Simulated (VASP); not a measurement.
# ZrRhO2 (C2/m) in VASP: single point with LDA

Aim: the single point of ZrRhO2 with LDA.

Program: VASP 6.6.1. These are calculated values, not measurements. Logs are shortened: lines on timing, memory, paths and dates and some standing lists are left out, and cuts for length are marked.

## Step 1: The cell of the first run

The structure is monoclinic, space group C2/m (No. 12). Conventional cell: a = 5.546 Å, b = 2.817 Å, c = 5.684 Å, α = 90.00°, β = 112.90°, γ = 90.00°. O (site symmetry m) has 3 Rh at 1.93 to 2.27 Å and 3 Zr at 2.27 to 2.44 Å and 1 O at 2.65 Å within 2.7 Å. Within 3.2 Å of Zr (site symmetry 2/m) lie 6 O at 2.27 to 2.44 Å and 6 Zr at 2.82 to 3.11 Å and 6 Rh at 3.10 to 3.17 Å. Rh (site symmetry 2/m) has 6 O at 1.93 to 2.27 Å within 2.6 Å.

## Step 2: Single point, LDA

Input file INCAR:

```
SYSTEM = ZrRhO2
  ALGO = Normal
  EDIFF = 1E-6
  ENCUT = 600
  GGA_COMPAT = .False.
  ISIF = 2
  ISMEAR = -1
  LASPH = .True.
  LCHARG = .True.
  LELF = .True.
  LREAL = .False.
  LVHAR = .True.
  LWAVE = .False.
  NBANDS = 28
  NELM = 120
  PREC = Accurate
  SIGMA = 0.1
```

Input file KPOINTS:

```
k-points
0
Gamma
  7 7 7
  0 0 0
```

Input file POSCAR:

```
ZrRhO2
1.0
    0.0000000000      2.8173080000      0.0000000000
    2.7729800000     -1.4086540000      0.0000000000
   -0.5612450000      1.4086540000     -5.2358990000
O Zr Rh
2 1 1
Direct
    0.2780000000      0.7610000000      0.2050000000
    0.7220000000      0.2390000000      0.7950000000
    0.5000000000      0.5000000000      0.5000000000
    0.0000000000      0.0000000000      0.0000000000
```

Potentials or basis: VASP PAW LDA potentials, release 64 (O, Zr_sv, Rh_pv).

Command:

```sh
cat potpaw_LDA.64/O/POTCAR potpaw_LDA.64/Zr_sv/POTCAR potpaw_LDA.64/Rh_pv/POTCAR > POTCAR
mpirun -np 1 vasp_std > vasp.out
```

OUTCAR:

```text
SYSTEM = ZrRhO2
   EDIFF = 1E-6
   ENCUT = 600
   ISIF = 2
   ISMEAR = -1
   LASPH = .True.
   LREAL = .False.
   NELM = 120
   PREC = Accurate

 ion  position               nearest neighbor table
   1  0.278  0.761  0.205-   4 1.93   4 1.93   4 2.27   3 2.27   3 2.27   3 2.44
   2  0.722  0.239  0.795-   4 1.93   4 1.93   4 2.27   3 2.27   3 2.27   3 2.44
   3  0.500  0.500  0.500-   1 2.27   2 2.27   2 2.27   1 2.27   1 2.44   2 2.44   4 3.10   4 3.10
                             4 3.17   4 3.17   4 3.17   4 3.17
   4  0.000  0.000  0.000-   1 1.93   2 1.93   2 1.93   1 1.93   2 2.27   1 2.27   3 3.10   3 3.10
                             3 3.17   3 3.17   3 3.17   3 3.17

  LATTYP: Found a base centered monoclinic cell.
 ALAT       =     5.5459600000
 B/A-ratio  =     0.5079928452
 C/A-ratio  =     1.0248672554
 COS(beta)  =    -0.3891246473

  Lattice vectors:

 A1 = (  -2.7729800000,  -1.4086540000,   0.0000000000)
 A2 = (  -2.7729800000,   1.4086540000,   0.0000000000)
 A3 = (   2.2117350000,   0.0000000000,  -5.2358990000)

Analysis of symmetry for initial positions (statically):
=====================================================================
 Subroutine PRICEL returns:
 Original cell was already a primitive cell.

 Routine SETGRP: Setting up the symmetry group for a
 base centered monoclinic supercell.

 Subroutine GETGRP returns: Found  4 space group operations
 (whereof  4 operations were pure point group operations)
 out of a pool of  4 trial point group operations.

The static configuration has the point symmetry C_2h.

Analysis of symmetry for dynamics (positions and initial velocities):
=====================================================================
 Subroutine PRICEL returns:
 Original cell was already a primitive cell.

 Routine SETGRP: Setting up the symmetry group for a
 base centered monoclinic supercell.

 Subroutine GETGRP returns: Found  4 space group operations
 (whereof  4 operations were pure point group operations)
 out of a pool of  4 trial point group operations.

The dynamic configuration has the point symmetry C_2h.

 Subroutine INISYM returns: Found  4 space group operations
 (whereof  4 operations are pure point group operations),
 and found     1 'primitive' translations

----------------------------------------------------------------------------------------

                                     Primitive cell

  volume of cell :      40.9046

  direct lattice vectors                    reciprocal lattice vectors
     0.000000000  2.817308000  0.000000000     0.180311434  0.354948767  0.076166693
     2.772980000 -1.408654000  0.000000000     0.360622868  0.000000000 -0.038655784
    -0.561245000  1.408654000 -5.235899000     0.000000000  0.000000000 -0.190989169

  length of vectors
     2.817308000  3.110261110  5.451049475     0.405342084  0.362688740  0.190989169

  position of ions in fractional coordinates (direct lattice)
     0.278000000  0.761000000  0.205000000
     0.722000000  0.239000000  0.795000000
     0.500000000  0.500000000  0.500000000
     0.000000000  0.000000000  0.000000000

  ion indices of the primitive-cell ions
   primitive index   ion index
                 1           1
                 2           2
                 3           3
                 4           4

----------------------------------------------------------------------------------------

 KPOINTS: k-points

Automatic generation of k-mesh.
 Grid dimensions read from file:
 generate k-points for:    7    7    7

 Generating k-lattice:

  Cartesian coordinates                     Fractional coordinates (reciprocal lattice)
     0.025758776  0.050706967  0.010880956     0.142857143 -0.000000000  0.000000000
     0.051517553  0.000000000 -0.005522255     0.000000000  0.142857143  0.000000000
     0.000000000  0.000000000 -0.027284167     0.000000000  0.000000000  0.142857143

  Length of vectors
     0.057906012  0.051812677  0.027284167

  Shift w.r.t. Gamma in fractional coordinates (k-lattice)
     0.000000000  0.000000000  0.000000000

 Subroutine IBZKPT returns following result:
 ===========================================

 Found    100 irreducible k-points:

 Following reciprocal coordinates:
            Coordinates               Weight
  0.000000  0.000000  0.000000      1.000000
  0.142857  0.000000 -0.000000      4.000000
  0.285714  0.000000 -0.000000      4.000000
  0.428571 -0.000000 -0.000000      4.000000
  0.000000  0.142857 -0.000000      2.000000
  0.142857  0.142857 -0.000000      4.000000
[... 16 lines left out ...]
 -0.428571  0.428571 -0.000000      4.000000
 -0.285714  0.428571  0.000000      4.000000
 [... further k-points ...]
   k-points           NKPTS =    100   k-points in BZ     NKDIM =    100   number of bands    NBANDS=     28
   number of dos      NEDOS =    301   number of ions     NIONS =      4
   total plane-waves  NPLWV =  32256
   dimension x,y,z NGX =    24 NGY =   28 NGZ =   48
   dimension x,y,z NGXF=    48 NGYF=   56 NGZF=   96
   ions per type =               2   1   1
   NGX,Y,Z   is equivalent  to a cutoff of  14.16, 14.97, 14.64 a.u.
   NGXF,Y,Z  is equivalent  to a cutoff of  28.32, 29.93, 29.28 a.u.
 SYSTEM =  ZrRhO2
   PREC   = accura    normal or accurate (medium, high low for compatibility)
   ISTART =      0    job   : 0-new  1-cont  2-samecut
   ICHARG =      2    charge: 1-file 2-atom 10-const
   ISPIN  =      1    spin polarized calculation?
   LNONCOLLINEAR =      F non collinear calculations
   LSORBIT =      F    spin-orbit coupling
   LASPH  =      T    aspherical Exc in radial PAW
   ENCUT  =  600.0 eV  44.10 Ry    6.64 a.u.   5.63  6.21 10.89*2*pi/ulx,y,z
   NELM   =    120;   NELMIN=  2; NELMDL= -5     # of ELM steps
   EDIFF  = 0.1E-05   stopping-criterion for ELM
   LREAL  =      F    real-space projection
   EDIFFG = 0.1E-04   stopping-criterion for IOM
   NSW    =      0    number of steps for IOM
   IBRION =     -1    ionic relax: 0-MD 1-quasi-New 2-CG
   NFREE  =      0    steps in history (QN), initial steepest desc. (CG)
   ISIF   =      2    stress and relaxation
   ISYM   =      2    0-nonsym 1-usesym 2-fastsym
   POTIM  = 0.5000    time-step for ionic-motion
   TEBEG  =    0.0;   TEEND  =   0.0 temperature during run
   PSTRESS=    0.0 pullay stress
   NELECT =      39.0000    total number of electrons
   NUPDOWN=      -1.0000    fix difference up-down
   EMIN   =  10.00;   EMAX   =-10.00  energy-range for DOS
   EFERMI =   0.00;   METHOD = LEGACY
   ISMEAR =    -1;   SIGMA  =   0.10  broadening in eV -4-tet -1-fermi 0-gaus
   EFERMI_NEDOS =   21; number of points for ismear=-14 and -15
   IALGO  =     38    algorithm
   IMIX   =      4    mixing-type and parameters
     AMIX     =   0.40;   BMIX     =  1.00
     AMIX_MAG =   1.60;   BMIX_MAG =  1.00
  volume/ion in A,a.u.               =      10.23        69.01
  Fermi-wavevector in a.u.,A,eV,Ry     =   1.611285  3.044886 35.323964  2.596238
  Thomas-Fermi vector in A             =   2.706699
   LORBIT       =      0    0 simple, 1 ext, 2 COOP (PROOUT), +10 PAW based schemes
   GGA     = CA    functional components
   LHFCALC =     F    Hartree Fock is set to
   AEXX    =    0.0000 exact exchange contribution
   IVDW    =     0    specifies the selected vdW correction
   LEPSILON=     F    determine dielectric tensor
   LRPA    =     F    only Hartree local field effects (RPA)
 non-spin polarized calculation
  energy-cutoff  :      600.00
  volume of cell :       40.90
 maximum number of plane-waves:      1382
   NGX = 11   NGY = 13   NGZ = 21

 number of electron      39.0000000 magnetization

 Free energy of the ion-electron system (eV)
  ---------------------------------------------------
  ext. energy  EPLUGINS =         0.00000000
  ---------------------------------------------------
  free energy    TOTEN  =       -33.28994212 eV

  energy without entropy =      -33.18955994  energy(sigma->0) =      -33.23975103

 E-fermi :  12.7307     XC(G=0): -13.7590

 val. band max:       12.7297130120   @ k =   0.4286   0.4286   0.1429
 cond. band min:      12.7499459548   @ k =  -0.2857   0.2857   0.2857
 fundamental gap:      0.0202329427
 Fermi energy:        12.7307492980

 k-point     1 :       0.0000    0.0000    0.0000
  band No.  band energies     occupation
      1     -36.7143      2.00000
      2     -34.7395      2.00000
      3     -34.5847      2.00000
      4     -33.8984      2.00000
      5     -15.3953      2.00000
      6     -14.4033      2.00000
[... 20 lines left out ...]
     27      18.1577      0.00000
     28      23.3886      0.00000

 k-point     2 :       0.1429    0.0000   -0.0000
  band No.  band energies     occupation
      1     -36.6618      2.00000
      2     -34.7304      2.00000
      3     -34.6509      2.00000
      4     -33.9038      2.00000
      5     -15.3004      2.00000
      6     -14.5229      2.00000
[... 20 lines left out ...]
     27      19.2378      0.00000
     28      23.6210      0.00000

 k-point     3 :       0.2857    0.0000   -0.0000
  band No.  band energies     occupation
      1     -36.5415      2.00000
      2     -34.8005      2.00000
      3     -34.7080      2.00000
      4     -33.9148      2.00000
      5     -15.2378      2.00000
      6     -15.0676      2.00000
[... 20 lines left out ...]
     27      21.8275      0.00000
     28      23.2656      0.00000

 k-point     4 :       0.4286   -0.0000   -0.0000
  band No.  band energies     occupation
      1     -36.4424      2.00000
      2     -34.9169      2.00000
      3     -34.6922      2.00000
      4     -33.9226      2.00000
      5     -15.8262      2.00000
      6     -14.8630      2.00000
[... 20 lines left out ...]
     27      22.7210      0.00000
     28      23.5206      0.00000

 k-point     5 :       0.0000    0.1429   -0.0000
  band No.  band energies     occupation
      1     -36.6865      2.00000
      2     -34.7441      2.00000
      3     -34.5898      2.00000
      4     -33.9202      2.00000
      5     -15.3410      2.00000
      6     -14.6612      2.00000
[... 20 lines left out ...]
     27      18.9721      0.00000
     28      23.7105      0.00000

 k-point     6 :       0.1429    0.1429   -0.0000
  band No.  band energies     occupation
      1     -36.6161      2.00000
      2     -34.7396      2.00000
      3     -34.6585      2.00000
      4     -33.9380      2.00000
      5     -15.2259      2.00000
      6     -14.9227      2.00000
[... 463 lines left out ...]
      5     -15.3821      2.00000
      6     -15.1336      2.00000
[... 20 lines left out ...]
     27      22.4856      0.00000
     28      23.6590      0.00000

 k-point    22 :       0.4286    0.4286   -0.0000
  band No.  band energies     occupation
      1     -36.4261      2.00000
      2     -34.9191      2.00000
      3     -34.6973      2.00000
      4     -33.9334      2.00000
      5     -15.8017      2.00000
      6     -14.8614      2.00000
[... 20 lines left out ...]
     27      21.7949      0.00000
     28      23.2592      0.00000

 k-point    23 :      -0.4286    0.4286   -0.0000
  band No.  band energies     occupation
      1     -36.4408      2.00000
      2     -34.9180      2.00000
      3     -34.6936      2.00000
      4     -33.9226      2.00000
      5     -15.8155      2.00000
      6     -14.8541      2.00000
[... 20 lines left out ...]
     27      21.0455      0.00000
     28      23.4420      0.00000

 k-point    24 :      -0.2857    0.4286    0.0000
  band No.  band energies     occupation
      1     -36.5002      2.00000
      2     -34.8100      2.00000
      3     -34.7155      2.00000
      4     -33.9428      2.00000
      5     -15.3905      2.00000
      6     -14.9872      2.00000
[... 20 lines left out ...]
     27      21.2660      0.00000
     28      24.0918      0.00000

 [... further k-points ...]

------------------------ aborting loop because EDIFF is reached ----------------------------------------

  FORCE on cell =-STRESS in cart. coord.  units (eV):
  Direction    XX          YY          ZZ          XY          YZ          ZX
  --------------------------------------------------------------------------------------
  -------------------------------------------------------------------------------------
  Total        7.6296133     11.3826511      4.5256368      0.0000000      0.0000000      1.1630436
  in kB      298.8414139    445.8427192    177.2629404      0.0000000      0.0000000     45.5548097
  external PRESSURE =     307.3156912 kB  Pullay stress =       0.0000000 kB

 VOLUME and BASIS-vectors are now :
 -----------------------------------------------------------------------------
  energy-cutoff  :      600.00
  volume of cell :       40.90
      direct lattice vectors                 reciprocal lattice vectors
     0.000000000  2.817308000  0.000000000     0.180311434  0.354948767  0.076166693
     2.772980000 -1.408654000  0.000000000     0.360622868  0.000000000 -0.038655784
    -0.561245000  1.408654000 -5.235899000     0.000000000  0.000000000 -0.190989169

 POSITION                                       TOTAL-FORCE (eV/Angst)
 -----------------------------------------------------------------------------------
      1.99518     -0.00000     -1.07336        -0.246356      0.000000     -2.490934
      0.21655      2.81731     -4.16254         0.246356     -0.000000      2.490934
      1.10587      1.40865     -2.61795        -0.000000     -0.000000      0.000000
      0.00000      0.00000      0.00000         0.000000      0.000000      0.000000
 -----------------------------------------------------------------------------------
    total drift:                                0.000000     -0.000000     -0.000000

  FREE ENERGIE OF THE ION-ELECTRON SYSTEM (eV)
  ---------------------------------------------------
  free  energy   TOTEN  =       -33.2899421186 eV

  energy  without entropy=      -33.1895599450  energy(sigma->0) =      -33.23975103
```

Run time: 1.7 min. Hardware: 1 thread of Intel Xeon (Emerald Rapids), shared host; peak memory 0.26 GiB.

What came out:

| Property | Result |
| --- | --- |
| Free energy | -33.2899 eV |
| Pressure | 30.7 GPa |
| Largest force | 2.503 eV/Å |
| Band gap on the k mesh | zero (an odd number of electrons rules out a gap without spin polarisation) |

Forces on the atoms (eV/Å):
```
O   -0.246  0.000 -2.491
O    0.246  0.000  2.491
Zr   0.000  0.000  0.000
Rh   0.000  0.000  0.000
```

Caveat: the k points lie up to 0.36 Å⁻¹ apart, too coarse for converged energies and pressures of a metal; an odd number of electrons without spin polarisation forces a metal; a magnetic or distorted state may lie lower.

The gap in the log of VASP goes by the Fermi energy; the results here count the filled bands.